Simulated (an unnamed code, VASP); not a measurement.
## Cross-check of HfSeS between VASP and the unnamed code

Aim: how closely do two programs agree when they are given the same cell, functional and k mesh? The cell is taken from a series of runs on this material, whose earlier steps may have relaxed, scaled, displaced or heated it; both programs get it as it stands.

Program: the unnamed code. Level of theory: plane waves, with VASP 6.6.1 beside it; LDA. Results are calculated unless marked as measured.

### Step 1. The structure

The cell holds 3 atoms: 1 Hf, 1 S and 1 Se. Its edges and angles: a = 3.691 Å, b = 3.691 Å, c = 30.000 Å, α = 90.0°, β = 90.0°, γ = 120.0°. Vacuum lies along c.

Structure file:

```cif
data_structure
_symmetry_space_group_name_H-M 'P 1'
_symmetry_Int_Tables_number 1
_cell_length_a 3.6915
_cell_length_b 3.6915
_cell_length_c 30.0000
_cell_angle_alpha 90.000
_cell_angle_beta 90.000
_cell_angle_gamma 120.000
_cell_volume 354.04
loop_
_atom_site_label
_atom_site_type_symbol
_atom_site_fract_x
_atom_site_fract_y
_atom_site_fract_z
_atom_site_occupancy
Hf1 Hf 0.00000 0.00000 0.33484 1
S2 S 0.33333 0.66667 0.37971 1
Se3 Se 0.66667 0.33333 0.28212 1
```

### Step 2. The unnamed code: zone-centre phonons, LDA, pair 1

The unnamed code runs on its PAW soft_1 files.

Second derivatives magnify differences that forces hide, and they need a tight electronic threshold.

The input, input.yaml:

```yaml
crystal:
  lattice:
    - [3.6914550693, 0.0, 0.0]
    - [-1.8457275347, 3.196893867, 0.0]
    - [0.0, 0.0, 30.0]
  atoms:
    - { symbol: Hf, position: [0.0, 0.0, 0.3348370276] }
    - { symbol: S, position: [0.3333333333, 0.6666666667, 0.3797084442] }
    - { symbol: Se, position: [0.6666666667, 0.3333333333, 0.2821211949] }
  periodic: [true, true, false]
kpoints:
  mp_grid: { grid: [12, 12, 1] }
hamiltonian:
  xc: lda
  pseudopotentials: { kind: paw, paw: { folder: soft_1 }, xc_functional: pbe }
scf:
  occupations: { method: fixed }
output:
  eigenvalues: true
phonons:
  method: dfpt
```

Started as:

```
dft run input.yaml --threads 8 --pin off --max-ram 16384MiB --backend cpu --events-out ev --progress --plain --runs-dir out
```

Numbers of over 12 decimals in the logs are rounded to 6 here.

The program printed:

```text
Engine: dft, aarch64-unknown-linux-gnu
Pseudopotentials: kind: paw
Pseudopotential: Hf, paw, valence charge 26, recommended cutoff 420 eV (normal), soft_1/Hf.paw
Pseudopotential: S, paw, valence charge 6, recommended cutoff 420 eV (normal), soft_1/S.paw
Pseudopotential: Se, paw, valence charge 16, recommended cutoff 420 eV (normal), soft_1/Se.paw
Functional definition: SPW92
  exchange = slater_x
  correlation = pw_c
Crystal: 3 atoms, lattice volume = 354.036 Å³
Basis set: ecut = 420 eV, 6905 PW (Γ), exchange–correlation on 50×50×432 points (8 copies of the dense FFT grid, shifted against one another)
Bands: 29, of which v1, the nominal top of the filled ones, is band 24 counted from 1 (23 counted from 0)
Symmetry: 6 space group operations
k-points: 43 of 144 (irreducible under 2 space group operations, time reversal used)
Non-local potential: Hf, projectors of the file, l = 0: 3, l = 1: 2, l = 2: 2, l = 3: 3
Non-local potential: S, projectors of the file, l = 0: 2, l = 1: 2, l = 2: 1
Non-local potential: Se, projectors of the file, l = 0: 2, l = 1: 2, l = 2: 3, l = 3: 1
PAW form: soft (Blöchl's): semilocal exchange-correlation on the pseudo side does not see the compensation charge
PAW frozen core: Hf, regenerated for the run's functional, and the local potential with it (the file was generated under x = pbe(κ = 0.804, μ = 0.219515), c = pbe(β = 0.066725))
PAW frozen core: S, regenerated for the run's functional, and the local potential with it (the file was generated under x = pbe(κ = 0.804, μ = 0.219515), c = pbe(β = 0.066725))
PAW frozen core: Se, regenerated for the run's functional, and the local potential with it (the file was generated under x = pbe(κ = 0.804, μ = 0.219515), c = pbe(β = 0.066725))
PAW one-centre angular grid: Hf, 590 points (default); XC on 64 Gauss nodes
PAW one-centre angular grid: S, 110 points (default); XC on 64 Gauss nodes
PAW one-centre angular grid: Se, 590 points (default); XC on 64 Gauss nodes
Initial density: superposition of atomic densities (neutral atoms: chi_scale 0, normalization atom)
Initial wavefunctions: pseudopotential atomic-orbital guess
Functional: x = slater, c = lda
SCF iter   1: F=—  HF=-21735.237954 eV  |F-HF|=—  |Δ(HF+E_count)|=         —  Δρ=2.05e-2  dr2=2.32e0  ethr=3.10e-3  ⟨swp⟩=6.8  Hψ=5788  notcnv=0  defer=118
preconditioner: auto → Resta (q_TF=auto, 1.955 Å⁻¹)  ε∞=1.8  [insulator: Δε(μ)=1.600 eV  Ē_g=11.878 eV  n_scr=18 (ndim 8)  ℏωp=10.8 eV  f_vac=0.777  ε∞_Penn≈1.8  vacuum switching on, ρ_ref=1.0e-2 e/Å³]
SCF iter   2: F=—  HF=-21734.556950 eV  |F-HF|=—  |Δ(HF+E_count)|=   6.81e-1  Δρ=7.85e-3  dr2=3.30e-1  ethr=3.10e-3  ⟨swp⟩=5.0  Hψ=3044  notcnv=0  defer=120
SCF iter   3: F=—  HF=-21734.502015 eV  |F-HF|=—  |Δ(HF+E_count)|=   5.49e-2  Δρ=4.45e-3  dr2=1.50e-1  ethr=6.88e-4  ⟨swp⟩=4.3  Hψ=2620  notcnv=0  defer=127
SCF iter   4: F=—  HF=-21734.483967 eV  |F-HF|=—  |Δ(HF+E_count)|=   1.80e-2  Δρ=2.18e-3  dr2=6.49e-2  ethr=3.12e-4  ⟨swp⟩=4.0  Hψ=2179  notcnv=0  defer=127
SCF iter   5: F=—  HF=-21734.478804 eV  |F-HF|=—  |Δ(HF+E_count)|=   5.16e-3  Δρ=1.26e-3  dr2=7.48e-3  ethr=1.35e-4  ⟨swp⟩=4.3  Hψ=2076  notcnv=0  defer=129
SCF iter   6: F=—  HF=-21734.477961 eV  |F-HF|=—  |Δ(HF+E_count)|=   8.42e-4  Δρ=4.26e-4  dr2=6.26e-4  ethr=1.56e-5  ⟨swp⟩=3.1  Hψ=2043  notcnv=0  defer=129
SCF iter   7: F=—  HF=-21734.477966 eV  |F-HF|=—  |Δ(HF+E_count)|=   4.86e-6  Δρ=9.20e-5  dr2=2.11e-5  ethr=1.30e-6  ⟨swp⟩=2.9  Hψ=2375  notcnv=0  defer=128
SCF iter   8: F=—  HF=-21734.477983 eV  |F-HF|=—  |Δ(HF+E_count)|=   1.71e-5  Δρ=1.83e-5  dr2=7.22e-7  ethr=4.40e-8  ⟨swp⟩=2.8  Hψ=2541  notcnv=0  defer=127
SCF iter   9: F=—  HF=-21734.478063 eV  |F-HF|=—  |Δ(HF+E_count)|=   7.99e-5  Δρ=3.87e-6  dr2=6.73e-8  ethr=1.50e-9  ⟨swp⟩=3.2  Hψ=2609  notcnv=0  defer=124
SCF iter  10: F=—  HF=-21734.478063 eV  |F-HF|=—  |Δ(HF+E_count)|=   2.20e-8  Δρ=2.31e-6  dr2=2.27e-8  ethr=1.40e-10  ⟨swp⟩=3.1  Hψ=2808  notcnv=0  defer=123
SCF iter  11: F=—  HF=-21734.478063 eV  |F-HF|=—  |Δ(HF+E_count)|=  3.64e-11  Δρ=5.61e-7  dr2=1.75e-9  ethr=4.74e-11  ⟨swp⟩=2.8  Hψ=2542  notcnv=0  defer=123
SCF iter  12: F=—  HF=-21734.478063 eV  |F-HF|=—  |Δ(HF+E_count)|=   1.90e-9  Δρ=2.09e-7  dr2=2.78e-10  ethr=3.64e-12  ⟨swp⟩=3.1  Hψ=2757  notcnv=0  defer=122
SCF iter  13: F=-21734.478063 eV  HF=-21734.478063 eV  |F-HF|=2.55e-10  |Δ(HF+E_count)|=  9.35e-10  Δρ=6.52e-8  dr2=2.95e-11  ethr=1.00e-12  ⟨swp⟩=26.7  Hψ=12300  notcnv=0
SCF 1 converged in 13 iterations: F = -21734.478063 eV  dr2 = 2.95e-11
  greatest PAW one-centre occupation: 1.000 electrons in one spin orbital (limit 2), on the Se atom at site 2 (counted from 0), in its partial waves of l = 2
DFPT response loops at Γ: preconditioner auto → none (the input reference at scf.mixing.eps_inf says where Resta's filter doesn't serve); β = 0.50; Broyden in place of MSR1
SCF converged after 13 iterations
Free energy (F): -21734.478063 eV
Harris-Foulkes:  -21734.478063 eV  (|F-HF|=2.55e-10)
Internal energy: -21734.478063 eV  (E = F + TS)
E sigma→0 (E₀):  -21734.478063 eV
Fermi energy:    -5.983426 eV
--- Per-component energies (eV) ---
  E_band       = -1317.825861
  E_kinetic    = 623.886743
  E_local      = -120539.655838  (includes V_loc(G=0)·N_el)
  E_nonlocal   = -240.542990
  E_hartree    = 59768.859968
  E_xc         = -436.817843
  E_vxc        = -427.797235  (∫ρ·V_xc dr)
  E_paw        = -10077.367691  (= ΣΔE_a)
  E_vpaw       = -271.435964  (= ΣTr[D̂ρ^β])
  E_aug_tail   = -0.000269  (compensation charges beyond the density's cutoff)
  E_ewald      = 49162.332212
  E_core_change = 4.827646  (= ΣΔE_core)
  E_smearing   = -0.000000  (= −TS)
  E_closure    = 0.000000  (closes the sum)
  Σ components = -21734.478063   (vs F -21734.478063, Δ=0.00e0)
--- Band table (eV; the first three rows and the last of 43) ---
  k-point 0: bands = [... 20 lower, -9.0196, -7.1453, -5.9834, -5.9834, -4.5021, -4.5021, -3.7422, -1.3951, ... 1 higher]
  k-point 1: bands = [... 20 lower, -8.9799, -6.9892, -6.5775, -6.2331, -4.4498, -4.2086, -3.5306, -1.2681, ... 1 higher]
  k-point 2: bands = [... 20 lower, -8.8831, -7.6977, -6.7019, -6.6567, -4.5988, -3.6750, -3.1628, -1.6559, ... 1 higher]
  k-point 42: bands = [... 20 lower, -9.1125, -8.4451, -8.2515, -7.4440, -3.9527, -3.3462, -2.6134, -1.2587, ... 1 higher]
--- Phonons (Γ-DFPT): 6 representative perturbations + reference, on 43 of 144 k-points (Σ response iterations 29) ---
  k mesh reduced under 2 symmetry operations, with k and −k counted as one. Each operation leaves every solved perturbation unchanged. A smaller set is not used because it would not reduce the number of displacements times k-points to solve
  ASR residual: 5.439e-5 → 0.000e0 eV/Å²; symmetrization residual: 1.990e-5 eV/Å²
  ASR residual per site (eV/Å²): 4.56e-5 5.44e-5 4.32e-5
  Γ frequencies (cm⁻¹): 0.00 0.00 0.00 108.58 108.58 215.02 227.81 227.81 299.32
  non-analytic LO–TO correction: not included (Born effective charges unavailable; polar crystals: no LO–TO splitting at Γ)
```

Run time: 61 s. Hardware: 8 threads of Arm Neoverse V1, shared host; peak memory 1.8 GiB.

[end of part 1 of 3]

[Lines on the potential files, build, host, timing and source positions are cut from VASP's logs without a mark.]

[Logs are printed without paths, hosts, clocks, repeated set-up lines and the standing remarks that a program may print on its own settings, such as how far it seeks lower states.]

[Hosts, paths, dates, database ids (printed as entryN), source tags and the programs' standing remarks are cut or masked in the printed files.]

[VASP runs that did not converge can be left out without a line of their own.]
